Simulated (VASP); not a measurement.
# Cd3Mo (Pm-3m) in VASP: notebook

Cd3Mo is run at these levels: PBE; tasks: relaxation of cell and atoms.

Program: VASP 6.6.1. These are calculated values, not measurements. Logs are shortened: lines on timing, memory, paths and dates and some standing lists are left out, and cuts for length are marked.

**1. The cell of the first run**

The structure is cubic, space group Pm-3m (No. 221). The conventional cell has a = 4.245 Å, b = 4.245 Å, c = 4.245 Å, α = 90.00°, β = 90.00°, γ = 90.00°. Within 4.0 Å of Mo (site symmetry m-3m) lie 12 Cd at 3.00 Å. Cd (site symmetry 4/mmm) has 4 Mo at 3.00 Å and 8 Cd at 3.00 Å within 4.0 Å.

**2. Relaxation of cell and atoms, PBE**

Contents of INCAR:

```
ALGO = Normal ; EDIFF = 1E-7
EDIFFG = -0.03 ; ENCUT = 500
GGA = PE ; GGA_COMPAT = F
IBRION = 2 ; ISIF = 3
ISMEAR = 1 ; LASPH = T
LCHARG = F ; LREAL = F
LWAVE = F ; NELM = 120
NELMIN = 4 ; NSW = 50
PREC = Accurate ; SIGMA = 0.05
```

Contents of KPOINTS:

```
k-points
0
Gamma
  5 5 5
```

Contents of POSCAR:

```
Cd3Mo
1.0
    4.2448961864      0.0000000000      0.0000000000
    0.0000000000      4.2448961864      0.0000000000
    0.0000000000      0.0000000000      4.2448961864
Mo Cd
1 3
Direct
    0.0000000000      0.0000000000      0.0000000000
    0.0000000000      0.5000000000      0.5000000000
    0.5000000000      0.0000000000      0.5000000000
    0.5000000000      0.5000000000      0.0000000000
```

Potentials or basis: VASP PAW PBE potentials, release 64 (Mo_sv, Cd).

Launch:

```console
cat potpaw_PBE.64/Mo_sv/POTCAR potpaw_PBE.64/Cd/POTCAR > POTCAR
mpirun -np 1 vasp_std > vasp.out
```

OUTCAR:

```text
EDIFF = 1E-7
   EDIFFG = -0.03
   ENCUT = 500
   GGA = PE
   IBRION = 2
   ISIF = 3
   ISMEAR = 1
   LASPH = T
   LREAL = F
   NELM = 120
   NELMIN = 4
   NSW = 50
   PREC = Accurate

 ion  position               nearest neighbor table
   1  0.000  0.000  0.000-   2 3.00   3 3.00   4 3.00   2 3.00   3 3.00   2 3.00   4 3.00   2 3.00
                             3 3.00   4 3.00   3 3.00   4 3.00
   2  0.000  0.500  0.500-   1 3.00   3 3.00   4 3.00   1 3.00   4 3.00   1 3.00   3 3.00   1 3.00
                             3 3.00   4 3.00   4 3.00   3 3.00
   3  0.500  0.000  0.500-   1 3.00   2 3.00   4 3.00   1 3.00   4 3.00   2 3.00   4 3.00   4 3.00
                             1 3.00   2 3.00   1 3.00   2 3.00
   4  0.500  0.500  0.000-   1 3.00   2 3.00   3 3.00   2 3.00   3 3.00   1 3.00   3 3.00   3 3.00
                             1 3.00   2 3.00   2 3.00   1 3.00

  LATTYP: Found a simple cubic cell.
 ALAT       =     4.2448961864

  Lattice vectors:

 A1 = (   4.2448961864,   0.0000000000,   0.0000000000)
 A2 = (   0.0000000000,   4.2448961864,   0.0000000000)
 A3 = (   0.0000000000,   0.0000000000,   4.2448961864)

Analysis of symmetry for initial positions (statically):
=====================================================================
 Subroutine PRICEL returns:
 Original cell was already a primitive cell.

 Routine SETGRP: Setting up the symmetry group for a
 simple cubic supercell.

 Subroutine GETGRP returns: Found 48 space group operations
 (whereof 48 operations were pure point group operations)
 out of a pool of 48 trial point group operations.

The static configuration has the point symmetry O_h .

Analysis of symmetry for dynamics (positions and initial velocities):
=====================================================================
 Subroutine PRICEL returns:
 Original cell was already a primitive cell.

 Routine SETGRP: Setting up the symmetry group for a
 simple cubic supercell.

 Subroutine GETGRP returns: Found 48 space group operations
 (whereof 48 operations were pure point group operations)
 out of a pool of 48 trial point group operations.

The dynamic configuration has the point symmetry O_h .

 Subroutine INISYM returns: Found 48 space group operations
 (whereof 48 operations are pure point group operations),
 and found     1 'primitive' translations

----------------------------------------------------------------------------------------

                                     Primitive cell

  volume of cell :      76.4894

  direct lattice vectors                    reciprocal lattice vectors
     4.244896186  0.000000000  0.000000000     0.235577021  0.000000000  0.000000000
     0.000000000  4.244896186  0.000000000     0.000000000  0.235577021  0.000000000
     0.000000000  0.000000000  4.244896186     0.000000000  0.000000000  0.235577021

  length of vectors
     4.244896186  4.244896186  4.244896186     0.235577021  0.235577021  0.235577021

  position of ions in fractional coordinates (direct lattice)
     0.000000000  0.000000000  0.000000000
     0.000000000  0.500000000  0.500000000
     0.500000000  0.000000000  0.500000000
     0.500000000  0.500000000  0.000000000

  ion indices of the primitive-cell ions
   primitive index   ion index
                 1           1
                 2           2
                 3           3
                 4           4

----------------------------------------------------------------------------------------

 KPOINTS: k-points

Automatic generation of k-mesh.
 Grid dimensions read from file:
 generate k-points for:    5    5    5

 Generating k-lattice:

  Cartesian coordinates                     Fractional coordinates (reciprocal lattice)
     0.047115404  0.000000000  0.000000000     0.200000000  0.000000000  0.000000000
     0.000000000  0.047115404  0.000000000     0.000000000  0.200000000  0.000000000
     0.000000000  0.000000000  0.047115404     0.000000000  0.000000000  0.200000000

  Length of vectors
     0.047115404  0.047115404  0.047115404

  Shift w.r.t. Gamma in fractional coordinates (k-lattice)
     0.000000000  0.000000000  0.000000000

 Subroutine IBZKPT returns following result:
 ===========================================

 Found     10 irreducible k-points:

 Following reciprocal coordinates:
            Coordinates               Weight
  0.000000  0.000000  0.000000      1.000000
  0.200000  0.000000  0.000000      6.000000
  0.400000  0.000000  0.000000      6.000000
  0.200000  0.200000  0.000000     12.000000
  0.400000  0.200000  0.000000     24.000000
  0.400000  0.400000  0.000000     12.000000
  0.200000  0.200000  0.200000      8.000000
  0.400000  0.200000  0.200000     24.000000
  0.400000  0.400000  0.200000     24.000000
  0.400000  0.400000  0.400000      8.000000
   k-points           NKPTS =     10   k-points in BZ     NKDIM =     10   number of bands    NBANDS=     30
   number of dos      NEDOS =    301   number of ions     NIONS =      4
   total plane-waves  NPLWV =  32768
   dimension x,y,z NGX =    32 NGY =   32 NGZ =   32
   dimension x,y,z NGXF=    64 NGYF=   64 NGZF=   64
   ions per type =               1   3
   NGX,Y,Z   is equivalent  to a cutoff of  12.53, 12.53, 12.53 a.u.
   NGXF,Y,Z  is equivalent  to a cutoff of  25.06, 25.06, 25.06 a.u.
 SYSTEM =  unknown system
   PREC   = accura    normal or accurate (medium, high low for compatibility)
   ISTART =      0    job   : 0-new  1-cont  2-samecut
   ICHARG =      2    charge: 1-file 2-atom 10-const
   ISPIN  =      1    spin polarized calculation?
   LNONCOLLINEAR =      F non collinear calculations
   LSORBIT =      F    spin-orbit coupling
   LASPH  =      T    aspherical Exc in radial PAW
   ENCUT  =  500.0 eV  36.75 Ry    6.06 a.u.   7.74  7.74  7.74*2*pi/ulx,y,z
   NELM   =    120;   NELMIN=  4; NELMDL= -5     # of ELM steps
   EDIFF  = 0.1E-06   stopping-criterion for ELM
   LREAL  =      F    real-space projection
   EDIFFG = -.3E-01   stopping-criterion for IOM
   NSW    =     50    number of steps for IOM
   IBRION =      2    ionic relax: 0-MD 1-quasi-New 2-CG
   NFREE  =      1    steps in history (QN), initial steepest desc. (CG)
   ISIF   =      3    stress and relaxation
   ISYM   =      2    0-nonsym 1-usesym 2-fastsym
   POTIM  = 0.5000    time-step for ionic-motion
   TEBEG  =    0.0;   TEEND  =   0.0 temperature during run
   PSTRESS=    0.0 pullay stress
   NELECT =      50.0000    total number of electrons
   NUPDOWN=      -1.0000    fix difference up-down
   EMIN   =  10.00;   EMAX   =-10.00  energy-range for DOS
   EFERMI =   0.00;   METHOD = LEGACY
   ISMEAR =     1;   SIGMA  =   0.05  broadening in eV -4-tet -1-fermi 0-gaus
   EFERMI_NEDOS =   21; number of points for ismear=-14 and -15
   IALGO  =     38    algorithm
   IMIX   =      4    mixing-type and parameters
     AMIX     =   0.40;   BMIX     =  1.00
     AMIX_MAG =   1.60;   BMIX_MAG =  1.00
  volume/ion in A,a.u.               =      19.12       129.04
  Fermi-wavevector in a.u.,A,eV,Ry     =   1.420794  2.684911 27.465474  2.018655
  Thomas-Fermi vector in A             =   2.541672
   LORBIT       =      0    0 simple, 1 ext, 2 COOP (PROOUT), +10 PAW based schemes
   GGA     = PE    functional components
   LHFCALC =     F    Hartree Fock is set to
   AEXX    =    0.0000 exact exchange contribution
   IVDW    =     0    specifies the selected vdW correction
   LEPSILON=     F    determine dielectric tensor
   LRPA    =     F    only Hartree local field effects (RPA)
 conjugate gradient relaxation of ions
 non-spin polarized calculation
 Methfessel and Paxton  Order N= 1 SIGMA  =   0.05
  energy-cutoff  :      500.00
  volume of cell :       76.49
 maximum number of plane-waves:      1951
 NGX is ok and might be reduce to    32
   NGX = 15   NGY = 15   NGZ = 15

--------------------------------------- Ionic step        1  -------------------------------------------

 number of electron      50.0000022 magnetization

 Free energy of the ion-electron system (eV)
  ---------------------------------------------------
  ext. energy  EPLUGINS =         0.00000000
  ---------------------------------------------------
  free energy    TOTEN  =       -11.80730493 eV

  energy without entropy =      -11.80678491  energy(sigma->0) =      -11.80713159

------------------------ aborting loop because EDIFF is reached ----------------------------------------

  FORCE on cell =-STRESS in cart. coord.  units (eV):
  Direction    XX          YY          ZZ          XY          YZ          ZX
  --------------------------------------------------------------------------------------
  -------------------------------------------------------------------------------------
  Total        0.2935000      0.2935000      0.2935000      0.0000000     -0.0000000      0.0000000
  in kB        6.1477674      6.1477674      6.1477674      0.0000000     -0.0000000      0.0000000
  external PRESSURE =       6.1477674 kB  Pullay stress =       0.0000000 kB
[... 61 lines left out ...]
  energy  without entropy=      -11.8071865203  energy(sigma->0) =      -11.80747016

--------------------------------------- Ionic step        3  -------------------------------------------

 number of electron      50.0000014 magnetization

 Free energy of the ion-electron system (eV)
  ---------------------------------------------------
  ext. energy  EPLUGINS =         0.00000000
  ---------------------------------------------------
  free energy    TOTEN  =       -11.80816008 eV

  energy without entropy =      -11.80768712  energy(sigma->0) =      -11.80800243

 E-fermi :   4.8897     XC(G=0): -11.8049

 val. band max:        4.8884722540   @ k =   0.0000   0.0000   0.0000
 cond. band min:       5.0351298211   @ k =   0.4000   0.0000   0.0000
 fundamental gap:      0.1466575672
 Fermi energy:         4.8897046514

 k-point     1 :       0.0000    0.0000    0.0000
  band No.  band energies     occupation
      1     -55.9591      2.00000
      2     -30.0394      2.00000
      3     -30.0394      2.00000
      4     -30.0394      2.00000
      5      -4.9646      2.00000
      6      -4.7105      2.00000
[... 350 lines left out ...]
  FREE ENERGIE OF THE ION-ELECTRON SYSTEM (eV)
  ---------------------------------------------------
  free  energy   TOTEN  =       -11.8081600826 eV

  energy  without entropy=      -11.8076871197  energy(sigma->0) =      -11.80800243

 reached required accuracy - stopping structural energy minimisation
```

Run time: 82 s. Hardware: 1 thread of Intel Xeon 8259CL, shared host; peak memory 0.19 GiB.

What came out:

```yaml
Free_energy: -11.8082 eV
Relaxed_volume: 19.23 Å³/atom
Relaxed_cell: a = 4.253 Å, b = 4.253 Å, c = 4.253 Å, α = 90.00°, β = 90.00°, γ = 90.00°
Space_group_after_relaxing_to_0.1_Å: Pm-3m (No. 221)
Energy_gained_by_relaxing: 0.2 meV/atom
Ionic_steps: 3
Pressure_after_relaxing: 0.0 GPa
Band_gap_on_the_k_mesh: zero (bands 25 and 26 overlap by 0.86 eV)
```

Step by step:
| step | energy change (eV) | largest force (eV/Å) | pressure (GPa) | volume (Å³) |
| --- | --- | --- | --- | --- |
| 1 | 0.0000 | 0.0000 | 0.61 | 76.49 |
| 2 | -0.0003 | 0.0000 | -0.47 | 77.30 |
| 3 | -0.0009 | 0.0000 | 0.00 | 76.94 |

Final structure:
```
CELL_PARAMETERS angstrom
4.25319 0.00000 0.00000
0.00000 4.25319 0.00000
0.00000 0.00000 4.25319
ATOMIC_POSITIONS crystal
Mo 0.00000 0.00000 0.00000
Cd 0.00000 0.50000 0.50000
Cd 0.50000 0.00000 0.50000
Cd 0.50000 0.50000 0.00000
```

**3. Relaxation of cell and atoms, PBE**

This run uses another cell than the first one, of 21.73 Å³/atom.

Contents of INCAR:

```
SYSTEM = Cd3Mo
PREC = Accurate
ENCUT = 500
EDIFF = 1E-7
ISMEAR = 1
SIGMA = 0.05
LREAL = .FALSE.
LASPH = .TRUE.
NELM = 120
ALGO = Normal
ISIF = 3
LWAVE = .FALSE.
LCHARG = .FALSE.
GGA = PE
IBRION = 2
NSW = 50
EDIFFG = -0.03
GGA_COMPAT = .FALSE.
NELMIN = 4
```

Contents of KPOINTS:

```
Automatic mesh
0
G
  5 5 5
  0 0 0
```

Contents of POSCAR:

```
Cd3Mo
1.0
    4.4300000000      0.0000000000      0.0000000000
    0.0000000000      4.4300000000      0.0000000000
    0.0000000000      0.0000000000      4.4300000000
Mo Cd
1 3
Direct
    0.0000000000      0.0000000000      0.0000000000
    0.0000000000      0.5000000000      0.5000000000
    0.5000000000      0.0000000000      0.5000000000
    0.5000000000      0.5000000000      0.0000000000
```

Potentials or basis: VASP PAW PBE potentials, release 64 (Mo_sv, Cd).

Launch:

```console
cat potpaw_PBE.64/Mo_sv/POTCAR potpaw_PBE.64/Cd/POTCAR > POTCAR
mpirun -np 1 vasp_std > vasp.out
```

It took 1.7 min on 1 thread of Intel Xeon 8259CL, shared host; peak memory 0.19 GiB.

Results (log left out):

- Free energy: -11.8098 eV
- Relaxed volume: 19.24 Å³/atom
- Relaxed cell: a = 4.253 Å, b = 4.253 Å, c = 4.253 Å, α = 90.00°, β = 90.00°, γ = 90.00°
- Space group after relaxing (to 0.1 Å): Pm-3m (No. 221)
- Energy gained by relaxing: 80.6 meV/atom
- Ionic steps: 3
- Pressure after relaxing: 0.0 GPa
- Band gap on the k mesh: zero (bands 25 and 26 overlap by 0.86 eV)

The path:
```csv
step,energy change (eV),largest force (eV/Å),pressure (GPa),volume (Å³)
1,0.0000,0.0000,-9.10,86.94
2,-0.2240,0.0000,7.33,72.32
3,-0.3225,0.0000,-0.05,76.95
```

Final structure:
```
CELL_PARAMETERS angstrom
4.25341 0.00000 0.00000
0.00000 4.25341 0.00000
0.00000 0.00000 4.25341
ATOMIC_POSITIONS crystal
Mo 0.00000 0.00000 0.00000
Cd 0.00000 0.50000 0.50000
Cd 0.50000 0.00000 0.50000
Cd 0.50000 0.50000 0.00000
```

Levels at points of the mesh, in eV from the Fermi level:
| k point | band 23 | band 24 | band 25 | band 26 | band 27 | band 28 |
| --- | --- | --- | --- | --- | --- | --- |
| (0.00, 0.00, 0.00) | 0.00 | 0.00 | 0.00 | 0.34 | 0.34 | 0.34 |

The gap in the log of VASP goes by the Fermi energy; the results here count the filled bands.